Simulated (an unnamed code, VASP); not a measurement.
# Ru16Cl (Ru(0001)) in two plane-wave programs, part 2 of 2

One calculation is typed for both programs; each brings its own data sets and cutoff. How far apart do they land? The structure shown is the end of the VASP relaxation below.

VASP 6.6.1 and the unnamed code.

So far: Set-up; VASP: relaxation, PBE.

### Step 3. The unnamed code: single point, PBE

Level of this step: the unnamed code beside VASP: Kohn-Sham DFT, plane waves, PBE (unnamed code).

The unnamed code runs on its default PAW (the set named soft_2) files.

The same cell, functional, mesh and smearing now go to the unnamed code, which takes its cutoff from its data sets.

input.yaml

```yaml
crystal:
  lattice:
    - [5.43317159, 0.0, 0.0]
    - [2.71658579, 4.70526462, 0.0]
    - [0.0, 0.0, 21.41176315]
  atoms:
    - { symbol: Ru, position: [0.83333333, 0.33333333, 0.35027475] }
    - { symbol: Ru, position: [0.33333333, 0.33333333, 0.35027475] }
    - { symbol: Ru, position: [0.83333333, 0.83333333, 0.35027475] }
    - { symbol: Ru, position: [0.33333333, 0.83333333, 0.35027475] }
    - { symbol: Ru, position: [0.0, 0.0, 0.45009158] }
    - { symbol: Ru, position: [0.5, 0.0, 0.45009158] }
    - { symbol: Ru, position: [0.0, 0.5, 0.45009158] }
    - { symbol: Ru, position: [0.5, 0.5, 0.45009158] }
    - { symbol: Ru, position: [0.83251555, 0.33374222, 0.5496335] }
    - { symbol: Ru, position: [0.33374222, 0.33374222, 0.5496335] }
    - { symbol: Ru, position: [0.83333333, 0.83333333, 0.55069841] }
    - { symbol: Ru, position: [0.33374222, 0.83251555, 0.5496335] }
    - { symbol: Ru, position: [0.00194404, 0.00194404, 0.64618796] }
    - { symbol: Ru, position: [0.49611193, 0.00194404, 0.64618796] }
    - { symbol: Ru, position: [0.00194404, 0.49611193, 0.64618796] }
    - { symbol: Ru, position: [0.5, 0.5, 0.64531523] }
    - { symbol: Cl, position: [0.16666667, 0.16666667, 0.73707531] }
hamiltonian:
  xc: pbe
  pseudopotentials: { kind: paw }
kpoints:
  mp_grid: { grid: [6, 6, 1] }
scf:
  occupations: { method: methfessel_paxton, width: 0.15 }
  n_extra_bands: 8
efield:
  axis: 3
  dipole_correction: true
  ramp_width: 0.04
output:
  forces: true
  eigenvalues: true
  write_density: true
  write_potential: true
  elf: true
  volumetric_format: npy
```

Launch:

```console
$ dft run input.yaml --threads 4 --pin off --max-ram 18432MiB --backend cpu --events-out ev --progress --plain --runs-dir out
```

Numbers of over 12 decimals in the logs are rounded to 6 here.

Output:

```text
scf.n_extra_bands = 8 over 132 filled bands (N_el = 263.0): the run solves 140 bands
Engine: dft, aarch64-unknown-linux-gnu
Pseudopotentials: kind: paw
Pseudopotential: Ru, paw, valence charge 16, recommended cutoff 420 eV (normal), Ru.paw
Pseudopotential: Cl, paw, valence charge 7, recommended cutoff 420 eV (normal), Cl.paw
Functional definition: PBE
  parameter kappa = 0.804
  parameter beta = 0.066725
  exchange = pbe_x(kappa = kappa, mu = beta*pi^2/3)
  correlation = pbe_c(beta = beta)
Crystal: 17 atoms, lattice volume = 547.381 Å³
Basis set: ecut = 420 eV, 10637 PW (Γ), exchange–correlation on 80×80×288 points (8 copies of the dense FFT grid, shifted against one another)
Bands: 140, of which v1, the nominal top of the filled ones, is band 132 counted from 1 (131 counted from 0)
Symmetry: 6 space group operations
Space group: P3m1 (ITA 156), of the structure as read, at distance tolerance 8.2e-5 Å
k-points: 7 of 36 (time reversal used)
Non-local potential: Ru, projectors of the file, l = 0: 3, l = 1: 2, l = 2: 2, l = 3: 1
Non-local potential: Cl, projectors of the file, l = 0: 2, l = 1: 2, l = 2: 2
PAW form: soft (Blöchl's): semilocal exchange-correlation on the pseudo side does not see the compensation charge
PAW one-centre angular grid: Ru, 590 points (default); XC on 64 Gauss nodes
PAW one-centre angular grid: Cl, 110 points (default); XC on 64 Gauss nodes
Initial density: superposition of atomic densities (neutral atoms: chi_scale 0, normalization atom), corrected by the library's trained network
Initial wavefunctions: pseudopotential atomic-orbital guess
Functional: x = pbe(κ = 0.804, μ = 0.219515), c = pbe(β = 0.066725)
SCF iter   1: F=—  HF=-95132.358249 eV  |F-HF|=—  |Δ(HF+E_count)|=         —  Δρ=1.25e-2  dr2=4.20e0  ethr=1.77e-3  p=0.089 e·Å  D=2.95e-2 V/Å  ΔV_dip=-0.63 eV  dr2_dipole=8.68e-3  V_vac-E_F(+/−)=4.12/4.76 eV  ⟨swp⟩=7.0  Hψ=4257  notcnv=0
efield: sawtooth ramp at fractional position 0.0237 (placed from the atoms, in the widest stretch of the axis that holds none; the zero of the levels goes with the place), width 0.0400; the density the first Hamiltonian is built on has a dipole p = 0.089 e·Å; the dipole correction subtracts the counter field D = 2.95e-2 V/Å, which shifts the + side's vacuum level by -0.63 eV against the − side's; the planar-averaged density in the ramp window peaks in size at 7.5e-5 e/Å³
preconditioner: auto → LDOS  [metal: Δε(μ)=0.023 eV  Ē_g=3.802 eV  σ=0.150 eV  W_gap=0.13  n_scr=124 (ndim 8)  ℏωp=18.4 eV  f_vac=0.513  D(μ)=20.77/eV (n_scr^D=160)  β→1.0]
SCF iter   2: F=—  HF=-95132.233240 eV  |F-HF|=—  |Δ(HF+E_count)|=   1.25e-1  S|Δr|=    0.00e0  Δρ=4.02e-3  dr2=7.98e-2  ethr=1.60e-3  p=0.026 e·Å  D=8.55e-3 V/Å  ΔV_dip=-0.18 eV  dr2_dipole=3.98e-3  V_vac-E_F(+/−)=4.77/4.96 eV  ⟨swp⟩=1.4  Hψ=1235  notcnv=0
SCF iter   3: F=—  HF=-95132.235614 eV  |F-HF|=—  |Δ(HF+E_count)|=   2.37e-3  S|Δr|=    0.00e0  Δρ=1.66e-3  dr2=2.88e-2  ethr=3.03e-5  p=0.039 e·Å  D=1.30e-2 V/Å  ΔV_dip=-0.28 eV  dr2_dipole=6.66e-8  V_vac-E_F(+/−)=4.71/4.99 eV  ⟨swp⟩=3.4  Hψ=2227  notcnv=0
SCF iter   4: F=—  HF=-95132.232405 eV  |F-HF|=—  |Δ(HF+E_count)|=   3.21e-3  S|Δr|=    0.00e0  Δρ=5.00e-4  dr2=3.68e-3  ethr=1.09e-5  p=0.033 e·Å  D=1.09e-2 V/Å  ΔV_dip=-0.23 eV  dr2_dipole=1.76e-5  V_vac-E_F(+/−)=4.76/4.99 eV  ⟨swp⟩=2.3  Hψ=1448  notcnv=0
SCF iter   5: F=—  HF=-95132.231927 eV  |F-HF|=—  |Δ(HF+E_count)|=   4.78e-4  S|Δr|=    0.00e0  Δρ=1.23e-4  dr2=2.22e-4  ethr=1.40e-6  p=0.031 e·Å  D=1.04e-2 V/Å  ΔV_dip=-0.22 eV  dr2_dipole=4.21e-5  V_vac-E_F(+/−)=4.77/4.99 eV  ⟨swp⟩=2.6  Hψ=1952  notcnv=0
SCF iter   6: F=—  HF=-95132.231964 eV  |F-HF|=—  |Δ(HF+E_count)|=   3.76e-5  S|Δr|=    0.00e0  Δρ=4.75e-5  dr2=3.99e-5  ethr=8.44e-8  p=0.031 e·Å  D=1.04e-2 V/Å  ΔV_dip=-0.22 eV  dr2_dipole=1.05e-5  V_vac-E_F(+/−)=4.77/4.99 eV  ⟨swp⟩=2.6  Hψ=1472  notcnv=0
SCF iter   7: F=—  HF=-95132.233148 eV  |F-HF|=—  |Δ(HF+E_count)|=   1.18e-3  S|Δr|=    0.00e0  Δρ=1.78e-5  dr2=8.84e-6  ethr=1.52e-8  p=0.031 e·Å  D=1.03e-2 V/Å  ΔV_dip=-0.22 eV  dr2_dipole=3.47e-6  V_vac-E_F(+/−)=4.77/4.99 eV  ⟨swp⟩=2.0  Hψ=1453  notcnv=0
SCF iter   8: F=—  HF=-95132.233150 eV  |F-HF|=—  |Δ(HF+E_count)|=   1.78e-6  S|Δr|=    0.00e0  Δρ=5.42e-6  dr2=4.84e-7  ethr=3.36e-9  p=0.031 e·Å  D=1.03e-2 V/Å  ΔV_dip=-0.22 eV  dr2_dipole=6.69e-8  V_vac-E_F(+/−)=4.77/4.99 eV  ⟨swp⟩=2.0  Hψ=1446  notcnv=0
SCF iter   9: F=-95132.233150 eV  HF=-95132.233150 eV  |F-HF|=1.12e-7  |Δ(HF+E_count)|=   3.40e-7  S|Δr|=    0.00e0  Δρ=2.14e-6  dr2=3.69e-8  ethr=3.80e-11  p=0.031 e·Å  D=1.03e-2 V/Å  ΔV_dip=-0.22 eV  dr2_dipole=7.03e-9  V_vac-E_F(+/−)=4.77/4.99 eV  ⟨swp⟩=14.7  Hψ=8940  notcnv=0
SCF 1 converged in 9 iterations: F = -95132.233150 eV  dr2 = 3.69e-8
  greatest PAW one-centre occupation: 0.998 electrons in one spin orbital (limit 2), on the Ru atom at site 15 (counted from 0), in its partial waves of l = 0
WARN: The output density's exchange-correlation potential varies sharply where the density is thin. Do not read a vacuum level from v_tot or v_xc, or from such a field of the output density. On a cell that repeats whose density bears no net charge and no dipole along the vacuum's axis use v_es (v_loc + v_h of the components); under efield.dipole_correction with no amplitude use v_es + v_field, which holds any externa [...]
SCF converged after 9 iterations
Stability not checked: this state was not tested for a lower state beside it, because cold or Methfessel-Paxton smearing, or corrected tetrahedra, fill the levels in a way that the test cannot read (fill_not_monotonic; see scf.lower_state_search)
Free energy (F): -95132.233150 eV
Harris-Foulkes:  -95132.233150 eV  (|F-HF|=1.12e-7)
Internal energy: -95132.217765 eV  (E = F + TS)
E sigma→0 (E₀):  -95132.229304 eV
Entropy (-TS):   -0.015385 eV (-0.905 meV/atom)
Fermi energy:    6.870485 eV
Dipole field:    D = 0.010370 V/Å  (p = 0.031368 e·Å, saw-weighted, corrected)
Work function:   Φ+ = 4.7699 eV   Φ− = 4.9919 eV
Levels:          The Fermi level and band energies are counted from a zero that moves with the ramp; work functions are not
--- Per-component energies (eV) ---
  E_band       = -5088.857713
  E_kinetic    = 8375.325460
  E_local      = -331753.772775  (includes V_loc(G=0)·N_el)
  E_nonlocal   = 5524.954762
  E_hartree    = 160121.945516
  E_xc         = -3144.591045
  E_vxc        = -3933.993646  (∫ρ·V_xc dr)
  E_paw        = -56033.386958  (= ΣΔE_a)
  E_vpaw       = -3547.501051  (= ΣTr[D̂ρ^β])
  E_aug_tail   = -0.002904  (compensation charges beyond the density's cutoff)
  E_efield     = 0.000163  (sawtooth field / dipole correction)
  E_vefield    = 2.235731  (∫n·V_field dr)
  E_ewald      = 121777.310017
  E_smearing   = -0.015385  (= −TS)
  E_closure    = -0.000000  (closes the sum)
  Σ components = -95132.233150   (vs F -95132.233150, Δ=0.00e0)
--- Forces (eV/Å), atoms counted from 1 ---
  atom   1  Ru     0.02115862    -0.01221593     0.49405774
  atom   2  Ru    -0.02115862    -0.01221593     0.49405774
  atom   3  Ru    -0.00000000    -0.00000000     0.51988504
  atom   4  Ru    -0.00000000     0.02443187     0.49405774
  atom   5  Ru    -0.07315887    -0.04223829    -0.67418732
  atom   6  Ru     0.07315887    -0.04223829    -0.67418732
  atom   7  Ru    -0.00000000     0.08447658    -0.67418732
  atom   8  Ru     0.00000000     0.00000000    -0.48474453
  atom   9  Ru     0.00707431    -0.00408435    -0.04529726
  atom  10  Ru    -0.00707431    -0.00408435    -0.04529726
  atom  11  Ru     0.00000000     0.00000000    -0.03723617
  atom  12  Ru    -0.00000000     0.00816871    -0.04529726
  atom  13  Ru    -0.01309553    -0.00756071     0.15382620
  atom  14  Ru     0.01309553    -0.00756071     0.15382620
  atom  15  Ru    -0.00000000     0.01512141     0.15382620
  atom  16  Ru    -0.00000000    -0.00000000     0.17084820
  atom  17  Cl    -0.00000000    -0.00000000     0.04595530
  max |Σ_I F_I| component: 9.41e-5 eV/Å
--- Band table (eV; the first three rows and the last of 7) ---
  k-point 0: bands = [... 128 lower, 7.1088, 7.5501, 7.7871, 7.7871, 7.9157, 7.9848, 7.9848, 8.0235, ... 4 higher]
  k-point 1: bands = [... 128 lower, 6.9399, 7.0726, 7.3466, 7.3918, 7.5898, 7.7777, 7.7923, 7.8236, ... 4 higher]
  k-point 2: bands = [... 128 lower, 6.5027, 6.5313, 6.5929, 6.8279, 7.0112, 7.0855, 7.2414, 7.2680, ... 4 higher]
  k-point 6: bands = [... 128 lower, 6.3802, 6.3893, 6.4520, 6.7175, 6.8719, 6.9711, 6.9759, 7.0085, ... 4 higher]
```

Elapsed: 19 s, on 4 threads of Arm Neoverse V2, shared host; peak memory 1.9 GiB; 76 s of CPU time.

### Step 4. Differences

Known differences besides the potentials themselves: the data sets hold 263 valence electrons in the unnamed code (default PAW (the set named soft_2) files) and 135 in VASP; the cutoff is 420 eV in the unnamed code and 320 eV in VASP (PREC = Normal, projectors in real space). Total energies have different zeros and are not compared.

Forces on 10 of the 17 atoms, those with the largest forces and the largest differences (eV/Å; atoms numbered as in POSCAR):

| atom | unnamed code x, y, z | VASP x, y, z |
| --- | --- | --- |
| Ru1 | 0.021, -0.012, 0.494 | 0.021, -0.012, 0.608 |
| Ru2 | -0.021, -0.012, 0.494 | -0.021, -0.012, 0.608 |
| Ru3 | 0.000, 0.000, 0.520 | 0.000, 0.000, 0.633 |
| Ru4 | 0.000, 0.024, 0.494 | 0.000, 0.025, 0.608 |
| Ru5 | -0.073, -0.042, -0.674 | -0.070, -0.041, -0.668 |
| Ru6 | 0.073, -0.042, -0.674 | 0.070, -0.041, -0.668 |
| Ru7 | 0.000, 0.084, -0.674 | 0.000, 0.081, -0.668 |
| Ru13 | -0.013, -0.008, 0.154 | -0.001, 0.000, 0.002 |
| Ru14 | 0.013, -0.008, 0.154 | 0.001, 0.000, 0.002 |
| Ru15 | 0.000, 0.015, 0.154 | 0.000, 0.001, 0.002 |

The forces differ by 54 meV/Å r.m.s., which is 22.1 % of the r.m.s. force of 0.25 eV/Å (both taken over all components, held atoms included). VASP's last cycles still show a density residual of 9e-03, so its state may not be settled.

### Step 5. What the set-up changes

Further runs change the set-up of one program: the unnamed code's method, potentials or start, or VASP's data sets, cutoff or form of LDA. The table gives the unnamed code less VASP for each quantity, since a change that brings one quantity closer may part another.

| run | r.m.s. force difference (meV/Å) |
| --- | --- |
| as above | 54 |
| unnamed code's larger PAW set (cutoff 900 eV) | 54 |
| norm-conserving potentials (cutoff 1143 eV) | 54 |

Wall times of the further runs, in the table's order: the unnamed code 69 s and the unnamed code 81 s, on 4 threads of Arm Neoverse V2, shared host.

### Step 6. Summary of results

```yaml
r_m_s_force_difference_single_point_pbe: 22 % of the r.m.s. force
```

What this shows: The r.m.s. force difference is 22 % of the r.m.s. force (single point, PBE), beyond the 3 % picked in this series as the mark of a large difference. For single point, PBE, no further run moves any of the tabulated differences by more than a quarter of its size. How closely two codes agree says nothing of how well the functional describes the real material.

[Lines on the potential files, build, host, timing and source positions are cut from VASP's logs without a mark.]

[Logs are printed without paths, hosts, clocks, repeated set-up lines and the standing remarks that a program may print on its own settings, such as how far it seeks lower states.]

[Hosts, paths, dates, database ids (printed as entryN), source tags and the programs' standing remarks are cut or masked in the printed files.]
